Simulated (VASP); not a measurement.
# Ta3TeN3O3 (a cell with a defect) in VASP: single point with PBE

Aim: the single point of Ta3TeN3O3 (a cell with a defect) with PBE.

Everything below comes from runs of VASP 6.6.1. Logs are shortened: lines on timing, memory, paths and dates and some standing lists are left out, and cuts for length are marked.

### 1 The crystal as given

The cell holds a defect, 10 atoms: a = 7.924 Å, b = 7.965 Å, c = 4.600 Å, α = 88.51°, β = 90.27°, γ = 122.17°.

The cell was built by a generator and needn't be a form met in nature.

### 2 Single point, PBE

INCAR reads:

```
PREC = Accurate ; ENCUT = 520
EDIFF = 1E-7 ; ISMEAR = -1
SIGMA = 0.1 ; LREAL = False
LASPH = True ; NELM = 100
ALGO = Fast ; ISIF = 2
LWAVE = False ; LCHARG = False
GGA = PE ; NBANDS = 47
NELECT = 73.0
```

KPOINTS reads:

```
Automatic mesh
0
Gamma
  3 3 4
  0.5 0.5 0.5
```

POSCAR reads:

```
Ta3TeN3O3
1.0
    7.9227050000     -0.1625170000     -0.0182100000
   -4.1020960000      6.8269060000      0.1060420000
   -0.0100640000      0.0618620000      4.5993290000
O Ta N Te
3 3 3 1
Direct
    0.0175810000      0.0156540000      0.5175160000
    0.3271430000      0.6673180000      0.5051530000
    0.6616230000      0.3327620000      0.4911140000
    0.9931900000      0.9938550000      0.0313100000
    0.3330990000      0.6748700000      0.9938360000
    0.6685620000      0.3389380000      0.9944720000
    0.4949220000      0.9815060000      0.0048190000
    0.5082580000      0.5019930000      0.9910870000
    0.9919800000      0.4976260000      0.9832150000
    0.6556250000      0.6569000000      0.5617550000
```

Potentials or basis: VASP PAW PBE potentials, release 64 (O, Ta_pv, N, Te).

Run with:

```
> cat potpaw_PBE.64/O/POTCAR potpaw_PBE.64/Ta_pv/POTCAR potpaw_PBE.64/N/POTCAR potpaw_PBE.64/Te/POTCAR > POTCAR
> mpirun -np 1 vasp_std > vasp.out
```

OUTCAR:

```text
PREC = Accurate
   ENCUT = 520
   EDIFF = 1E-7
   ISMEAR = -1
   LREAL = False
   LASPH = True
   NELM = 100
   ISIF = 2
   GGA = PE
   NELECT = 73.0

 ion  position               nearest neighbor table
   1  0.018  0.016  0.518-   4 2.25   4 2.37  10 2.77
   2  0.327  0.667  0.505-   5 2.25   5 2.35  10 2.66
   3  0.662  0.333  0.491-   6 2.28   6 2.32  10 2.64
   4  0.993  0.994  0.031-   1 2.25   1 2.37  10 3.41  10 3.52
   5  0.333  0.675  0.994-   7 2.07   2 2.25   9 2.29   2 2.35   8 2.42  10 3.31
   6  0.669  0.339  0.994-   9 2.17   8 2.25   3 2.28   3 2.32   7 2.41  10 3.22
   7  0.495  0.982  0.005-   5 2.07   6 2.41
   8  0.508  0.502  0.991-   6 2.25  10 2.27   5 2.42
   9  0.992  0.498  0.983-   6 2.17   5 2.29
  10  0.656  0.657  0.562-   8 2.27   3 2.64   2 2.66   1 2.77   6 3.22   5 3.31   4 3.41   4 3.52

  LATTYP: Found a triclinic cell.
 ALAT       =     8.8668496998
 B/A-ratio  =     0.5187587673
 C/A-ratio  =     0.8937100387
 COS(alpha) =     0.0047610484
 COS(beta)  =     0.4178278677
 COS(gamma) =     0.4996884349

  Lattice vectors:

 A1 = (  -3.8306730000,  -6.6025270000,   4.5114970000)
 A2 = (  -0.0100640000,   0.0618620000,   4.5993290000)
 A3 = (  -7.9227050000,   0.1625170000,   0.0182100000)

Analysis of symmetry for initial positions (statically):
=====================================================================
 Subroutine PRICEL returns:
 Original cell was already a primitive cell.

 Routine SETGRP: Setting up the symmetry group for a
 triclinic supercell.

 Subroutine GETGRP returns: Found  1 space group operations
 (whereof  1 operations were pure point group operations)
 out of a pool of  2 trial point group operations.

The static configuration has the point symmetry C_1 .

Analysis of symmetry for dynamics (positions and initial velocities):
=====================================================================
 Subroutine PRICEL returns:
 Original cell was already a primitive cell.

 Routine SETGRP: Setting up the symmetry group for a
 triclinic supercell.

 Subroutine GETGRP returns: Found  1 space group operations
 (whereof  1 operations were pure point group operations)
 out of a pool of  2 trial point group operations.

The dynamic configuration has the point symmetry C_1 .

[... 111 lines left out ...]
   IBRION =     -1    ionic relax: 0-MD 1-quasi-New 2-CG
   NFREE  =      0    steps in history (QN), initial steepest desc. (CG)
   ISIF   =      2    stress and relaxation
   ISYM   =      2    0-nonsym 1-usesym 2-fastsym
   POTIM  = 0.5000    time-step for ionic-motion
   TEBEG  =    0.0;   TEEND  =   0.0 temperature during run
   PSTRESS=    0.0 pullay stress
   NELECT =      73.0000    total number of electrons
   NUPDOWN=      -1.0000    fix difference up-down
   EMIN   =  10.00;   EMAX   =-10.00  energy-range for DOS
   EFERMI =   0.00;   METHOD = LEGACY
   ISMEAR =    -1;   SIGMA  =   0.10  broadening in eV -4-tet -1-fermi 0-gaus
   EFERMI_NEDOS =   21; number of points for ismear=-14 and -15
   IALGO  =     68    algorithm
   IMIX   =      4    mixing-type and parameters
     AMIX     =   0.40;   BMIX     =  1.00
     AMIX_MAG =   1.60;   BMIX_MAG =  1.00
  volume/ion in A,a.u.               =      24.57       165.77
  Fermi-wavevector in a.u.,A,eV,Ry     =   1.092469  2.064467 16.238395  1.193488
  Thomas-Fermi vector in A             =   2.228735
   LORBIT       =      0    0 simple, 1 ext, 2 COOP (PROOUT), +10 PAW based schemes
   GGA     = PE    functional components
   LHFCALC =     F    Hartree Fock is set to
   AEXX    =    0.0000 exact exchange contribution
   IVDW    =     0    specifies the selected vdW correction
   LEPSILON=     F    determine dielectric tensor
   LRPA    =     F    only Hartree local field effects (RPA)
 non-spin polarized calculation
 RMM-DIIS sequential band-by-band and
  energy-cutoff  :      520.00
  volume of cell :      245.65
 maximum number of plane-waves:      6641
 NGX is ok and might be reduce to    60
   NGX = 29   NGY = 29   NGZ = 17

 number of electron      72.9999992 magnetization

 Free energy of the ion-electron system (eV)
  ---------------------------------------------------
  ext. energy  EPLUGINS =         0.00000000
  ---------------------------------------------------
  free energy    TOTEN  =       -74.28497723 eV

  energy without entropy =      -73.98765802  energy(sigma->0) =      -74.13631763

 E-fermi :   0.9203     XC(G=0):  -8.3313

 val. band max:        0.9149475925   @ k =   0.1667  -0.1667   0.1250
 cond. band min:       0.9964811129   @ k =  -0.1667  -0.1667   0.1250
 fundamental gap:      0.0815335204
 Fermi energy:         0.9203050237

 k-point     1 :       0.1667    0.1667    0.1250
  band No.  band energies     occupation
      1     -35.4557      2.00000
      2     -35.4272      2.00000
      3     -35.3850      2.00000
      4     -35.3167      2.00000
      5     -35.2866      2.00000
      6     -35.2815      2.00000
[... 889 lines left out ...]
     46       2.8922      0.00000
     47       3.4799      0.00000

------------------------ aborting loop because EDIFF is reached ----------------------------------------

  FORCE on cell =-STRESS in cart. coord.  units (eV):
  Direction    XX          YY          ZZ          XY          YZ          ZX
  --------------------------------------------------------------------------------------
  -------------------------------------------------------------------------------------
  Total      -24.5714225    -26.8412970    -44.6065825     -2.7852536     -2.7340430     -0.8420362
  in kB     -160.2583991   -175.0628513   -290.9306332    -18.1658302    -17.8318269     -5.4918826
  external PRESSURE =    -208.7506279 kB  Pullay stress =       0.0000000 kB

 VOLUME and BASIS-vectors are now :
 -----------------------------------------------------------------------------
  energy-cutoff  :      520.00
  volume of cell :      245.65
      direct lattice vectors                 reciprocal lattice vectors
     7.922705000 -0.162517000 -0.018210000     0.127793150  0.076799015 -0.000753334
    -4.102096000  6.826906000  0.106042000     0.003038213  0.148335704 -0.001988500
    -0.010064000  0.061862000  4.599329000     0.000435919 -0.003115956  0.217465884

 POSITION                                       TOTAL-FORCE (eV/Angst)
 -----------------------------------------------------------------------------------
      0.06987      0.13603      2.38157        -0.121659     -0.051461     -1.505898
     -0.15063      4.53380      2.38817         0.896244     -0.426585      0.369665
      3.87188      2.19459      2.28203        -0.590334      0.382503     -0.518854
      3.79155      6.62548      0.23131        -0.160066     -0.444689      0.492644
     -0.13934      4.61462      4.63648        -1.720811      1.946881     -0.505693
      3.89645      2.26677      4.59767         2.175101      0.054866      0.358245
     -0.10516      6.62051      0.11723        -0.254835     -1.216236     -0.212853
      1.95758      3.40577      4.60231         0.305602     -0.698949     -0.709144
      5.80796      3.29686      4.55683        -0.919743     -0.265102      0.410550
      2.49400      4.41280      2.64142         0.390503      0.718771      1.821338
 -----------------------------------------------------------------------------------
    total drift:                                0.000635     -0.000186     -0.001343

  FREE ENERGIE OF THE ION-ELECTRON SYSTEM (eV)
  ---------------------------------------------------
  free  energy   TOTEN  =       -74.2849772291 eV

  energy  without entropy=      -73.9876580248  energy(sigma->0) =      -74.13631763
```

OSZICAR:

```text
N       E                     dE             d eps       ncg     rms          rms(c)
DAV:   1     0.574046165371E+03    0.57405E+03   -0.35955E+04  1804   0.138E+03
DAV:   2    -0.434080841061E+02   -0.61745E+03   -0.59871E+03  2088   0.349E+02
DAV:   3    -0.996855278323E+02   -0.56277E+02   -0.55490E+02  2049   0.992E+01
[... 19 lines left out ...]
RMM:  23    -0.742849763491E+02   -0.76675E-06   -0.78314E-06  1703   0.300E-03    0.545E-04
RMM:  24    -0.742849768636E+02   -0.51449E-06   -0.52975E-06  1578   0.189E-03    0.225E-04
RMM:  25    -0.742849770553E+02   -0.19169E-06   -0.19055E-06  1395   0.130E-03    0.252E-04
RMM:  26    -0.742849771808E+02   -0.12550E-06   -0.12938E-06  1254   0.892E-04    0.155E-04
RMM:  27    -0.742849772291E+02   -0.48361E-07   -0.44221E-07  1205   0.715E-04
   1 F= -.74284977E+02 E0= -.74136318E+02  d E =-.297319E+00
```

Run time: 8.5 min. Hardware: 1 thread of Intel Xeon Platinum 8375C at 2.90GHz (Ice Lake), shared host; peak memory 0.46 GiB.

Results:

- Free energy: -74.2850 eV
- Largest force: 2.647 eV/Å
- Band gap on the k mesh: none (metal or under the smearing width)

Forces on the atoms (eV/Å):
```
O   -0.122 -0.051 -1.506
O    0.896 -0.427  0.370
O   -0.590  0.383 -0.519
Ta  -0.160 -0.445  0.493
Ta  -1.721  1.947 -0.506
Ta   2.175  0.055  0.358
N   -0.255 -1.216 -0.213
N    0.306 -0.699 -0.709
N   -0.920 -0.265  0.411
Te   0.391  0.719  1.821
```

Caveat: the cell carries a net charge on a neutralising background, which shifts energy and pressure; the cell is charged against a uniform background, so pressure and absolute levels hang on convention; an odd number of electrons without spin polarisation forces a metal; a magnetic or distorted state may lie lower.
